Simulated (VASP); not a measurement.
# Ag(110), as cut: electronic structure, part 2 of 3

Wanted: what it costs to take an electron out of Ag(110), held as cut.

VASP 6.6.1; PBE; plane waves and PAW (Ag).

So far. Step 2 (Potential and states of the slab): The vacuum level lies 4.12 eV above the Fermi level at the upper face; both faces agree, as the slab has next to no dipole.

## (3) The slab in a field, field -0.05

A field across the slab, with the atoms held, gives the electronic response: the dipole changes linearly with the field, and the energy has a linear term from the slab's own dipole and a quadratic one from its polarisability.

Input file INCAR:

```
SYSTEM = Ag
PREC = Normal
ENCUT = 300
EDIFF = 1E-06
NELM = 120
ISMEAR = -1
SIGMA = 0.1
LREAL = .FALSE.
ALGO = Fast
GGA = PE
NBANDS = 47
LORBIT = 11
LWAVE = .FALSE.
LCHARG = .FALSE.
KPAR = 2
IDIPOL = 3
LDIPOL = .TRUE.
DIPOL = 0.5 0.5 0.5
EFIELD = -0.05
LVHAR = .TRUE.
```

Input file POSCAR:

```
Ag
1.0
    4.0900000000      0.0000000000      0.0000000000
    0.0000000000      2.8920667351      0.0000000000
    0.0000000000      0.0000000000     26.6762002052
Ag
7
Direct
    0.0000000000      0.0000000000      0.3373793843
    0.5000000000      0.5000000000      0.3915862562
    0.0000000000      0.0000000000      0.4457931281
    0.5000000000      0.5000000000      0.5000000000
    0.0000000000      0.0000000000      0.5542068719
    0.5000000000      0.5000000000      0.6084137438
    0.0000000000      0.0000000000      0.6626206157
```

Input file KPOINTS:

```
Automatic mesh
0
Gamma
12 18 1
0 0 0
```

PAW data sets: Ag (PBE family, release 64).

On the command line:

```console
> mpirun -np 2 vasp_std
```

Output:

```text
[banner, memory and clock lines left out]
running    2 mpi-ranks, on    1 nodes
 distrk:  each k-point on    1 cores,    2 groups
 distr:  one band on    1 cores,    1 groups

 POSCAR found type information on POSCAR Ag
 POSCAR found :  1 types and       7 ions
 LDA part: xc-table for (Slater+PW92), standard interpolation
 POSCAR, INCAR and KPOINTS ok, starting setup
 FFT: planning ... GRIDC
 FFT: planning ... GRID_SOFT
 FFT: planning ... GRID
 WAVECAR not read
 entering main loop
       N       E                     dE             d eps       ncg     rms          rms(c)
DAV:   1     0.368742550975E+03    0.36874E+03   -0.26923E+04  6972   0.912E+02
DAV:   2    -0.623698954052E+01   -0.37498E+03   -0.35366E+03  7545   0.243E+02
DAV:   3    -0.191433946878E+02   -0.12906E+02   -0.12642E+02  7375   0.457E+01
DAV:   4    -0.193231926937E+02   -0.17980E+00   -0.17962E+00  7831   0.546E+00
DAV:   5    -0.193264833150E+02   -0.32906E-02   -0.32899E-02  7707   0.718E-01    0.121E+01
RMM:   6    -0.181269443390E+02    0.11995E+01   -0.51042E+00  7150   0.120E+01    0.816E+00
RMM:   7    -0.205096834252E+02   -0.23827E+01   -0.17772E+00  7512   0.442E+00    0.693E+00
RMM:   8    -0.181718050989E+02    0.23379E+01   -0.15873E+00  7545   0.421E+00    0.371E+00
RMM:   9    -0.177919397721E+02    0.37987E+00   -0.10813E-01  7052   0.143E+00    0.458E-01
RMM:  10    -0.177843604351E+02    0.75793E-02   -0.87186E-03  7199   0.382E-01    0.271E-01
RMM:  11    -0.177817230899E+02    0.26373E-02   -0.26116E-03  7269   0.213E-01    0.151E-01
RMM:  12    -0.177808173448E+02    0.90575E-03   -0.76064E-04  7374   0.973E-02    0.903E-02
RMM:  13    -0.177801854448E+02    0.63190E-03   -0.29018E-04  7402   0.606E-02    0.216E-02
RMM:  14    -0.177800724565E+02    0.11299E-03   -0.14132E-04  7505   0.380E-02    0.183E-02
RMM:  15    -0.177801672319E+02   -0.94775E-04   -0.68407E-05  7367   0.383E-02    0.108E-02
RMM:  16    -0.177802457825E+02   -0.78551E-04   -0.39135E-05  7501   0.195E-02    0.559E-03
RMM:  17    -0.177803883491E+02   -0.14257E-03   -0.11944E-05  6368   0.109E-02    0.314E-03
RMM:  18    -0.177804463582E+02   -0.58009E-04   -0.46543E-06  5286   0.631E-03    0.169E-03
RMM:  19    -0.177804839676E+02   -0.37609E-04   -0.20893E-06  4905   0.336E-03    0.103E-03
RMM:  20    -0.177804968072E+02   -0.12840E-04   -0.81798E-07  4691   0.246E-03    0.645E-04
RMM:  21    -0.177805019605E+02   -0.51533E-05   -0.35275E-07  3862   0.167E-03    0.417E-04
RMM:  22    -0.177805049393E+02   -0.29789E-05   -0.14322E-07  1984   0.951E-04    0.281E-04
RMM:  23    -0.177805068676E+02   -0.19283E-05   -0.11558E-07  2534   0.118E-03    0.170E-04
RMM:  24    -0.177805091743E+02   -0.23067E-05   -0.51746E-08  1831   0.920E-04    0.133E-04
RMM:  25    -0.177805099282E+02   -0.75391E-06   -0.13700E-08  1513   0.840E-04
   1 F= -.17780510E+02 E0= -.17747230E+02  d E =-.665606E-01
```

The job ended after 1.9 min (2 MPI ranks of AMD EPYC 9R45, shared host; peak memory 0.74 GiB).

Parts of OUTCAR (step 3):

```text
The static configuration has the point symmetry D_2h.

 Found     70 irreducible k-points:

   k-points           NKPTS =     70   k-points in BZ     NKDIM =     70   number of bands    NBANDS=     47

   NELECT =      77.0000    total number of electrons

 dipolmoment           0.000000      0.000000     -0.037688 electrons x Angstroem

 E-fermi :   0.6436

 k-point     1 :       0.0000    0.0000    0.0000
  band No.  band energies     occupation
    ...
     35      -2.3637      2.00000
     36      -2.2688      2.00000
     37      -2.1556      2.00000
     38      -2.1505      2.00000
     39      -0.7348      2.00000
     40       1.0613      0.03021
     41       2.8845      0.00000
     42       2.9583      0.00000
     43       4.3503      0.00000
     44       4.5127      0.00000
    ...

 k-point     2 :       0.0833    0.0000    0.0000
  band No.  band energies     occupation
    ...
     35      -2.4023      2.00000
     36      -2.2577      2.00000
     37      -2.1828      2.00000
     38      -2.1576      2.00000
     39      -0.7050      2.00000
     40       1.1057      0.01949
     41       2.3841      0.00000
     42       2.9994      0.00000
     43       3.8988      0.00000
     44       4.4082      0.00000
    ...

  Total        0.7461860      1.0537229      1.2381140      0.0000000      0.0000000      0.0000000
  in kB        3.7888035      5.3503403      6.2865972      0.0000000      0.0000000      0.0000000
  external PRESSURE =       5.1419136 kB  Pullay stress =       0.0000000 kB

 POSITION                                       TOTAL-FORCE (eV/Angst)
 -----------------------------------------------------------------------------------
      0.00000      0.00000      9.00000         0.000000      0.000000      0.056194
      2.04500      1.44603     10.44603         0.000000      0.000000     -0.324445
      0.00000      0.00000     11.89207         0.000000      0.000000     -0.026620
      2.04500      1.44603     13.33810         0.000000      0.000000     -0.001076
      0.00000      0.00000     14.78413         0.000000      0.000000      0.029659
      2.04500      1.44603     16.23017         0.000000      0.000000      0.322414
      0.00000      0.00000     17.67620         0.000000      0.000000     -0.056126
 -----------------------------------------------------------------------------------
    total drift:                                0.000000      0.000000     -0.000213

  FREE ENERGIE OF THE ION-ELECTRON SYSTEM (eV)
  ---------------------------------------------------
  free  energy   TOTEN  =       -17.7805099282 eV

  energy  without entropy=      -17.7139492816  energy(sigma->0) =      -17.74722960

 vacuum level on the upper side and lower side of the slab         5.127         4.414

 total charge
# of ion       s       p       d       tot
------------------------------------------
    1        0.421   0.167   9.195   9.782
    2        0.417   0.275   9.147   9.839
    3        0.419   0.292   9.153   9.864
    4        0.416   0.301   9.144   9.861
    5        0.419   0.292   9.153   9.864
    6        0.417   0.275   9.147   9.839
    7        0.420   0.166   9.195   9.782
--------------------------------------------------
tot          2.929   1.768  64.135  68.832

[... 7 parts as in an earlier step ...]

[... 5 further parts left out ...]
```

Numbers from this step:

```yaml
electronic_cycles: 25
fermi_energy: 0.6436 eV
dipole_moment: 0, 0, -0.03769 e·Å
```

The planar average of the electrostatic potential oscillates, so the rows of the table below give means over windows of 1.45 Å about each position, cut where the curve ends. Its maxima inside the range that stand out by 2 % of the span (Å: eV): 9.7: -6.38, 11.1: -6.58, 12.6: -6.58, 14.1: -6.58, 15.6: -6.59, 17.0: -6.38. Its minima: 9.0: -9.76, 10.4: -10.3, 11.9: -10.3, 13.3: -10.3, 14.8: -10.3, 16.2: -10.3, 17.7: -9.76.

Zero at the Fermi level. Table of planar average of the electrostatic potential by height; means over each step:

| height (Å) | planar average of the electrostatic potential (eV) |
| --- | --- |
| 0.72 | 3.83 |
| 2.17 | 3.86 |
| 3.62 | 3.93 |
| 5.07 | 4.00 |
| 6.52 | 3.99 |
| 7.97 | 0.381 |
| 9.42 | -8.07 |
| 10.87 | -8.41 |
| 12.32 | -8.43 |
| 13.77 | -8.43 |
| 15.22 | -8.43 |
| 16.67 | -8.30 |
| 18.12 | -4.63 |
| 19.57 | 3.81 |
| 21.02 | 4.21 |
| 22.47 | 4.29 |
| 23.92 | 4.37 |
| 25.37 | 4.44 |

Force by atom:

| atom | x (eV/Å) | y (eV/Å) | z (eV/Å) | size |
| --- | --- | --- | --- | --- |
| Ag1 | 0.000 | 0.000 | 0.056 | 0.056 |
| Ag2 | 0.000 | 0.000 | -0.324 | 0.324 |
| Ag3 | 0.000 | 0.000 | -0.027 | 0.027 |
| Ag4 | 0.000 | 0.000 | -0.001 | 0.001 |
| Ag5 | 0.000 | 0.000 | 0.030 | 0.030 |
| Ag6 | 0.000 | 0.000 | 0.322 | 0.322 |
| Ag7 | 0.000 | 0.000 | -0.056 | 0.056 |

VASP counts the dipole in electrons times Å, so a positive number points the physical dipole along −c. A positive EFIELD is likewise a physical field along −c.

Energy at zero smearing: -17.74723 eV.

## (4) The slab in a field, field 0.05

INCAR: that of step 3 with these lines changed.

```diff
@@ -18,3 +18,3 @@
 DIPOL = 0.5 0.5 0.5
-EFIELD = -0.05
+EFIELD = 0.05
 LVHAR = .TRUE.
```

POSCAR is that of step 3.

KPOINTS is that of step 3.

On the command line:

```console
> mpirun -np 2 vasp_std
```

Output:

```text
[... set-up lines as in an earlier step ...]
 entering main loop
       N       E                     dE             d eps       ncg     rms          rms(c)
DAV:   1     0.368630715423E+03    0.36863E+03   -0.26926E+04  6980   0.912E+02
DAV:   2    -0.642177448365E+01   -0.37505E+03   -0.35364E+03  7608   0.243E+02
DAV:   3    -0.191543616899E+02   -0.12733E+02   -0.12531E+02  7358   0.457E+01
DAV:   4    -0.193232480146E+02   -0.16889E+00   -0.16879E+00  7802   0.537E+00
DAV:   5    -0.193264843393E+02   -0.32363E-02   -0.32356E-02  7711   0.715E-01    0.121E+01
RMM:   6    -0.181269229325E+02    0.11996E+01   -0.51047E+00  7152   0.120E+01    0.816E+00
RMM:   7    -0.205100207347E+02   -0.23831E+01   -0.17803E+00  7507   0.442E+00    0.693E+00
RMM:   8    -0.181717123139E+02    0.23383E+01   -0.15864E+00  7536   0.421E+00    0.371E+00
RMM:   9    -0.177919437014E+02    0.37977E+00   -0.10806E-01  7052   0.143E+00    0.457E-01
RMM:  10    -0.177843540043E+02    0.75897E-02   -0.87156E-03  7195   0.382E-01    0.271E-01
RMM:  11    -0.177817215336E+02    0.26325E-02   -0.26001E-03  7280   0.212E-01    0.151E-01
RMM:  12    -0.177808158688E+02    0.90566E-03   -0.75895E-04  7363   0.972E-02    0.902E-02
RMM:  13    -0.177801852681E+02    0.63060E-03   -0.28920E-04  7406   0.605E-02    0.216E-02
RMM:  14    -0.177800723103E+02    0.11296E-03   -0.14057E-04  7493   0.379E-02    0.183E-02
RMM:  15    -0.177801676516E+02   -0.95341E-04   -0.68492E-05  7362   0.383E-02    0.108E-02
RMM:  16    -0.177802462336E+02   -0.78582E-04   -0.39154E-05  7500   0.196E-02    0.558E-03
RMM:  17    -0.177803886975E+02   -0.14246E-03   -0.11946E-05  6357   0.109E-02    0.313E-03
RMM:  18    -0.177804464937E+02   -0.57796E-04   -0.46403E-06  5275   0.629E-03    0.168E-03
RMM:  19    -0.177804840027E+02   -0.37509E-04   -0.20949E-06  4903   0.334E-03    0.103E-03
RMM:  20    -0.177804968267E+02   -0.12824E-04   -0.81997E-07  4687   0.245E-03    0.644E-04
RMM:  21    -0.177805019670E+02   -0.51403E-05   -0.35221E-07  3858   0.167E-03    0.420E-04
RMM:  22    -0.177805049377E+02   -0.29707E-05   -0.14109E-07  1983   0.948E-04    0.282E-04
RMM:  23    -0.177805068673E+02   -0.19296E-05   -0.11661E-07  2553   0.118E-03    0.174E-04
RMM:  24    -0.177805091262E+02   -0.22589E-05   -0.49029E-08  1814   0.910E-04    0.130E-04
RMM:  25    -0.177805099223E+02   -0.79614E-06   -0.14614E-08  1524   0.844E-04
   1 F= -.17780510E+02 E0= -.17747230E+02  d E =-.665606E-01
```

Wall time 1.9 min (2 MPI ranks); peak memory 0.73 GiB.

OUTCAR, selected parts (step 4):

```text
The static configuration has the point symmetry D_2h.

 Found     70 irreducible k-points:

   NELECT =      77.0000    total number of electrons

 dipolmoment           0.000000      0.000000      0.037688 electrons x Angstroem

 E-fermi :   0.6436

 k-point     5 :       0.3333    0.0000    0.0000
  band No.  band energies     occupation
    ...
     37      -2.2842      2.00000
     38      -2.0419      2.00000
     39      -0.9145      2.00000
     40      -0.2325      1.99969
     41       0.4360      1.77699
     42       1.5032      0.00037
     43       2.0160      0.00000
     44       2.7733      0.00000
     45       5.0123      0.00000
     46       5.4087      0.00000
    ...

  Total        0.7461869      1.0537222      1.2381031      0.0000000      0.0000000      0.0000000
  in kB        3.7888083      5.3503367      6.2865420      0.0000000      0.0000000      0.0000000
  external PRESSURE =       5.1418957 kB  Pullay stress =       0.0000000 kB

 POSITION                                       TOTAL-FORCE (eV/Angst)
 -----------------------------------------------------------------------------------
      0.00000      0.00000      9.00000         0.000000      0.000000      0.056122
      2.04500      1.44603     10.44603         0.000000      0.000000     -0.322413
      0.00000      0.00000     11.89207         0.000000      0.000000     -0.029660
      2.04500      1.44603     13.33810         0.000000      0.000000      0.001076
      0.00000      0.00000     14.78413         0.000000      0.000000      0.026619
      2.04500      1.44603     16.23017         0.000000      0.000000      0.324444
      0.00000      0.00000     17.67620         0.000000      0.000000     -0.056189
 -----------------------------------------------------------------------------------
    total drift:                                0.000000      0.000000      0.000213

  FREE ENERGIE OF THE ION-ELECTRON SYSTEM (eV)
  ---------------------------------------------------
  free  energy   TOTEN  =       -17.7805099223 eV

  energy  without entropy=      -17.7139492729  energy(sigma->0) =      -17.74722960

 vacuum level on the upper side and lower side of the slab         4.414         5.127

 total charge
# of ion       s       p       d       tot
------------------------------------------
    1        0.420   0.166   9.195   9.782
    2        0.417   0.275   9.147   9.839
    3        0.419   0.292   9.153   9.864
    4        0.416   0.301   9.144   9.861
    5        0.419   0.292   9.153   9.864
    6        0.417   0.275   9.147   9.839
    7        0.421   0.167   9.195   9.782
--------------------------------------------------
tot          2.929   1.768  64.135  68.832

[... 13 parts as in an earlier step ...]

[... 1 further part left out ...]
```

Numbers from this step:

* dipole moment: 0, 0, 0.03769 e·Å

The planar average of the electrostatic potential oscillates, so the rows of the table below give means over windows of 1.45 Å about each position, cut where the curve ends. Its maxima inside the range that stand out by 2 % of the span (Å: eV): 0.4: 4.48, 9.7: -6.38, 11.1: -6.59, 12.6: -6.58, 14.1: -6.58, 15.6: -6.58, 17.0: -6.38. Its minima: 9.0: -9.76, 10.4: -10.3, 11.9: -10.3, 13.3: -10.3, 14.8: -10.3, 16.2: -10.3, 17.7: -9.76.

Zero at the Fermi level. Planar average of the electrostatic potential against height; means over each step:

height (Å), planar average of the electrostatic potential (eV) and a bar from the least value:
```
     0.72        4.4 ##############################
     2.17        4.4 ##############################
     3.62        4.3 ##############################
     5.07        4.2 ##############################
     6.52        4.1 #############################
     7.97        0.4 #####################
     9.42       -8.1 #
    10.87       -8.4 
    12.32       -8.4 
    13.77       -8.4 
    15.22       -8.4 
    16.67       -8.3 
    18.12       -4.6 #########
    19.57        3.7 ############################
    21.02        4.0 #############################
    22.47        4.0 #############################
    23.92        3.9 #############################
    25.37        3.8 #############################
```

Force by atom:

| atom | x (eV/Å) | y (eV/Å) | z (eV/Å) | size |
| --- | --- | --- | --- | --- |
| Ag1 | 0.000 | 0.000 | 0.056 | 0.056 |
| Ag2 | 0.000 | 0.000 | -0.322 | 0.322 |
| Ag3 | 0.000 | 0.000 | -0.030 | 0.030 |
| Ag4 | 0.000 | 0.000 | 0.001 | 0.001 |
| Ag5 | 0.000 | 0.000 | 0.027 | 0.027 |
| Ag6 | 0.000 | 0.000 | 0.324 | 0.324 |
| Ag7 | 0.000 | 0.000 | -0.056 | 0.056 |

Energy at zero smearing: -17.74723 eV.

## (5) The slab in a field, field 0.1

INCAR: that of step 4 with these lines changed.

```diff
@@ -18,3 +18,3 @@
 DIPOL = 0.5 0.5 0.5
-EFIELD = 0.05
+EFIELD = 0.1
 LVHAR = .TRUE.
```

POSCAR is that of step 4.

KPOINTS is that of step 4.

On the command line:

```console
> mpirun -np 2 vasp_std
```

Output:

```text
[... set-up lines as in an earlier step ...]
 entering main loop
       N       E                     dE             d eps       ncg     rms          rms(c)
DAV:   1     0.367227355790E+03    0.36723E+03   -0.26941E+04  6996   0.912E+02
DAV:   2    -0.633156919222E+01   -0.37356E+03   -0.35226E+03  7576   0.242E+02
DAV:   3    -0.192376770208E+02   -0.12906E+02   -0.12662E+02  7358   0.458E+01
DAV:   4    -0.194158975998E+02   -0.17822E+00   -0.17812E+00  7809   0.550E+00
[...]
RMM:  23    -0.177833337679E+02   -0.24610E-05   -0.11242E-07  2267   0.107E-03    0.200E-04
RMM:  24    -0.177833362034E+02   -0.24355E-05   -0.73511E-08  2251   0.107E-03    0.191E-04
RMM:  25    -0.177833371423E+02   -0.93896E-06   -0.16625E-08  1528   0.810E-04
   1 F= -.17783337E+02 E0= -.17750057E+02  d E =-.665604E-01
```

It took 1.9 min on 2 MPI ranks; peak memory 0.73 GiB; 3.9 min of CPU time.

Parts of OUTCAR (step 5):

```text
  Total        0.7480605      1.0557061      1.2360935      0.0000000      0.0000000      0.0000000
  in kB        3.7983217      5.3604102      6.2763378      0.0000000      0.0000000      0.0000000
  external PRESSURE =       5.1450232 kB  Pullay stress =       0.0000000 kB

 POSITION                                       TOTAL-FORCE (eV/Angst)
 -----------------------------------------------------------------------------------
      0.00000      0.00000      9.00000         0.000000      0.000000      0.055884
      2.04500      1.44603     10.44603         0.000000      0.000000     -0.321360
      0.00000      0.00000     11.89207         0.000000      0.000000     -0.031231
      2.04500      1.44603     13.33810         0.000000      0.000000      0.002168
      0.00000      0.00000     14.78413         0.000000      0.000000      0.025154
      2.04500      1.44603     16.23017         0.000000      0.000000      0.325391
      0.00000      0.00000     17.67620         0.000000      0.000000     -0.056004
 -----------------------------------------------------------------------------------
    total drift:                                0.000000      0.000000     -0.000131

  FREE ENERGIE OF THE ION-ELECTRON SYSTEM (eV)
  ---------------------------------------------------
  free  energy   TOTEN  =       -17.7833371423 eV

  energy  without entropy=      -17.7167767884  energy(sigma->0) =      -17.75005697

[... 2 parts as in an earlier step ...]

[... 1 further part left out ...]
[key lines of the parts left out:]
E-fermi :   0.6430
```

The planar average of the electrostatic potential oscillates, so the rows of the table below give means over windows of 1.45 Å about each position, cut where the curve ends. Its maxima inside the range that stand out by 2 % of the span (Å: eV): 0.4: 4.84, 9.7: -6.38, 11.1: -6.59, 12.6: -6.58, 14.1: -6.58, 15.6: -6.58, 17.0: -6.38, 20.2: 3.97. Its minima: 9.0: -9.76, 10.4: -10.3, 11.9: -10.3, 13.3: -10.3, 14.8: -10.3, 16.2: -10.3, 17.7: -9.76, 26.2: 3.42.

Zero at the Fermi level. Table of planar average of the electrostatic potential by height; means over each step:

height (Å), planar average of the electrostatic potential (eV) and a bar from the least value:
```
     0.72        4.7 ##############################
     2.17        4.7 ##############################
     3.62        4.5 ##############################
     5.07        4.4 #############################
     6.52        4.2 #############################
     7.97        0.4 ####################
     9.42       -8.1 #
    10.87       -8.4 
    12.32       -8.4 
    13.77       -8.4 
    15.22       -8.4 
    16.67       -8.3 
    18.12       -4.6 #########
    19.57        3.7 ############################
    21.02        3.9 ############################
    22.47        3.8 ############################
    23.92        3.6 ############################
    25.37        3.5 ###########################
```

Energy at zero smearing: -17.75006 eV.

[end of part 2 of 3]

[Lines on the potential files, build, host, timing and source positions are cut from VASP's logs without a mark.]

[Logs are printed without paths, hosts, clocks, repeated set-up lines and the standing remarks that a program may print on its own settings, such as how far it seeks lower states.]

[Hosts, paths, dates, database ids (printed as entryN), source tags and the programs' standing remarks are cut or masked in the printed files.]

[Runs that stopped without an error message from VASP are left out.]

[In band tables of VASP the shares of atoms and orbitals are scaled to a sum of 1 inside the atoms' spheres.]
